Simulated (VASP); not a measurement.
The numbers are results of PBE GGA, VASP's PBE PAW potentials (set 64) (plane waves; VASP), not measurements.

VASP ran on this input.

KPOINTS_OPT:
```
k-points along high-symmetry lines
10
Line-mode
Reciprocal
  0.000000   0.000000   0.000000 ! GAMMA
  0.500000   0.000000   0.500000 ! X

  0.500000   0.000000   0.500000 ! X
  0.625000   0.250000   0.625000 ! U

  0.375000   0.375000   0.750000 ! K
  0.000000   0.000000   0.000000 ! GAMMA

  0.000000   0.000000   0.000000 ! GAMMA
  0.500000   0.500000   0.500000 ! L

  0.500000   0.500000   0.500000 ! L
  0.500000   0.250000   0.750000 ! W

  0.500000   0.250000   0.750000 ! W
  0.500000   0.000000   0.500000 ! X
```

**POSCAR**
```
Li2Se
4.1473160
  0.0000000000   0.7071067167   0.7071067167
  0.7071067167   0.0000000000   0.7071067167
  0.7071067167   0.7071067167   0.0000000000
Li Se
2 1
Direct
  0.7500000000   0.7500000000   0.7500000000
  0.2500000000   0.2500000000   0.2500000000
  0.0000000000   0.0000000000   0.0000000000
```

**INCAR**
```
# general
SYSTEM  = Li2Se
PREC    = Accurate
ENCUT   = 400   # plane-wave cut-off (eV)
LREAL   = .FALSE.   # projection in real space or not
LASPH   = .TRUE.   # aspherical one-centre terms
NBANDS  = 18

# electronic loop
EDIFF   = 1E-6   # SCF stop (eV)
NELM    = 100
ALGO    = Normal   # blocked Davidson
LMAXMIX = 4

# smearing
ISMEAR  = -1
SIGMA   = 0.05   # width (eV)

# functional
GGA     = PE   # PBE

# ions
ISIF    = 2   # forces and stress, cell fixed

# output
LWAVE   = .FALSE.
LCHARG  = .FALSE.
```

KPOINTS:
```
Automatic mesh
0
Gamma
10 10 10
0 0 0
```

POTCAR, in this order: Li_sv Se (PBE.64 set). Program: vasp_std.

Output

### OSZICAR
```
       N       E                     dE             d eps       ncg     rms          rms(c)
DAV:   1     0.458793633604E+02    0.45879E+02   -0.43190E+03  1692   0.549E+02
DAV:   2    -0.423557971583E+01   -0.50115E+02   -0.47359E+02  2198   0.143E+02
DAV:   3    -0.112673055435E+02   -0.70317E+01   -0.69712E+01  3098   0.337E+01
DAV:   4    -0.113382543602E+02   -0.70949E-01   -0.70928E-01  2112   0.509E+00
DAV:   5    -0.113389385635E+02   -0.68420E-03   -0.68415E-03  2254   0.441E-01    0.293E+00
DAV:   6    -0.111567979551E+02    0.18214E+00   -0.16667E-01  2070   0.139E+00    0.180E+00
DAV:   7    -0.111428482071E+02    0.13950E-01   -0.91201E-02  2314   0.110E+00    0.782E-01
DAV:   8    -0.111499778699E+02   -0.71297E-02   -0.12014E-02  2002   0.491E-01    0.284E-01
DAV:   9    -0.111497930282E+02    0.18484E-03   -0.32421E-04  2156   0.897E-02    0.155E-01
DAV:  10    -0.111500305224E+02   -0.23749E-03   -0.33053E-04  1964   0.751E-02    0.393E-02
DAV:  11    -0.111500361017E+02   -0.55793E-05   -0.17848E-05  2260   0.221E-02    0.505E-03
DAV:  12    -0.111500376036E+02   -0.15018E-05   -0.42428E-06  1980   0.921E-03    0.917E-03
DAV:  13    -0.111500375091E+02    0.94442E-07   -0.16263E-07  1512   0.261E-03
   1 F= -.11150038E+02 E0= -.11150038E+02  d E =-.793416E-10
       N       E                     dE             ncg
       N       E                     dE             ncg
```

### OUTCAR
```
------------------------ aborting loop because EDIFF is reached ----------------------------------------
  FORCE on cell =-STRESS in cart. coord.  units (eV):
  Direction    XX          YY          ZZ          XY          YZ          ZX
  --------------------------------------------------------------------------------------
  Total        0.2082734      0.2082734      0.2082734      0.0000000      0.0000000      0.0000000
  in kB        6.6154297      6.6154297      6.6154297      0.0000000      0.0000000      0.0000000
  external PRESSURE =       6.6154297 kB  Pullay stress =       0.0000000 kB
  volume of cell :       50.44
      direct lattice vectors                 reciprocal lattice vectors
     0.000000000  2.932595000  2.932595000    -0.170497460  0.170497460  0.170497460
     2.932595000  0.000000000  2.932595000     0.170497460 -0.170497460  0.170497460
     2.932595000  2.932595000  0.000000000     0.170497460  0.170497460 -0.170497460
 POSITION                                       TOTAL-FORCE (eV/Angst)
 -----------------------------------------------------------------------------------
      4.39889      4.39889      4.39889        -0.000000     -0.000000      0.000000
      1.46630      1.46630      1.46630         0.000000      0.000000     -0.000000
      0.00000      0.00000      0.00000        -0.000000     -0.000000     -0.000000
 -----------------------------------------------------------------------------------
    total drift:                                0.000000      0.000000      0.000000
  FREE ENERGIE OF THE ION-ELECTRON SYSTEM (eV)
  ---------------------------------------------------
  free  energy   TOTEN  =       -11.1500375091 eV

  energy  without entropy=      -11.1500375090  energy(sigma->0) =      -11.15003751
```
(Selected blocks of OUTCAR.)

File OUTCAR:
```
 val. band max:        1.4319997709   @ k =   0.0000   0.0000   0.0000

 cond. band min:       4.3268239776   @ k =   0.5000   0.5000   0.0000


 Fermi energy:         2.4068910484

 k-point     1 :       0.0000    0.0000    0.0000
  band No.  band energies     occupation
      1     -43.2904      2.00000
      2     -43.2589      2.00000
      3     -10.1383      2.00000
      4       1.4320      2.00000
      5       1.4320      2.00000
      6       1.4320      2.00000
      7       5.1985      0.00000
      8       7.0664      0.00000
      9       7.0664      0.00000
     10       7.0664      0.00000
     11      12.2166      0.00000
     12      12.2166      0.00000
     13      12.6125      0.00000
     14      12.6125      0.00000
     15      12.6125      0.00000
     16      16.9547      0.00000
     17      18.7900      0.00000
     18      23.0767      0.00000

 k-point     2 :       0.1000    0.0000    0.0000
  band No.  band energies     occupation
      1     -43.2895      2.00000
      2     -43.2589      2.00000
      3     -10.1026      2.00000
      4       0.9555      2.00000
      5       1.3634      2.00000
      6       1.3634      2.00000
      7       5.5392      0.00000
      8       7.2327      0.00000
      9       7.2328      0.00000
     10       7.3582      0.00000
     11      11.1950      0.00000
     12      11.1950      0.00000
     13      12.7144      0.00000
     14      14.0206      0.00000
     15      14.0206      0.00000
     16      17.1566      0.00000
     17      18.7619      0.00000
     18      22.2255      0.00000

 k-point     3 :       0.2000    0.0000    0.0000
  band No.  band energies     occupation
      1     -43.2870      2.00000
      2     -43.2610      2.00000
      3     -10.0060      2.00000
      4       0.0170      2.00000
      5       1.1996      2.00000
      6       1.1996      2.00000
      7       6.0750      0.00000
      8       7.5553      0.00000
      9       7.5553      0.00000
...
```

At this cut-off the stress carries a Pulay error, which pulls relaxed volumes low.

The structure comes from a computed database's Li2Se entry; how it stands against other phases isn't given here. The cell was not relaxed at this level. The run is one of a series of settings (NBANDS = 18 against the base run), some of them coarse on purpose.
